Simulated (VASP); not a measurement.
InP (zinc blende) at three volumes. Calculation: G0W0 on PBE orbitals, VASP's PBE PAW potentials (set 64) (plane waves; VASP). Run with PREC = Normal, 500 eV cut-off, 4×4×4 Γ-centred mesh, Gaussian smearing of 0.010 eV, potentials In_d_GW P_GW.

The mesh is coarse and the basis finite, so the quasiparticle values are not converged. Unless said otherwise, spin-orbit coupling is left out, though it shifts the bands of the heavy elements here.

| V (Å³/atom) | PBE gap on the mesh (eV) | G0W0 gap (eV) | PBE direct gap (eV) | G0W0 direct gap (eV) |
|---|---|---|---|---|
| 24.27 | 0.89 | 1.48 | 0.89 | 1.48 |
| 25.28 | 0.67 | 1.20 | 0.67 | 1.20 |
| 26.29 | 0.46 | 0.98 | 0.46 | 0.98 |

**Question.** Estimate the volume deformation potential dE/d ln V of the smallest direct gap at both levels.

**Answer.** From the outer points, -5.4 eV in PBE and -6.2 eV in G0W0.

Runs of the series that failed, ran out of time, didn't relax or are held back are left out.

The compound is InP in the zinc blende structure.
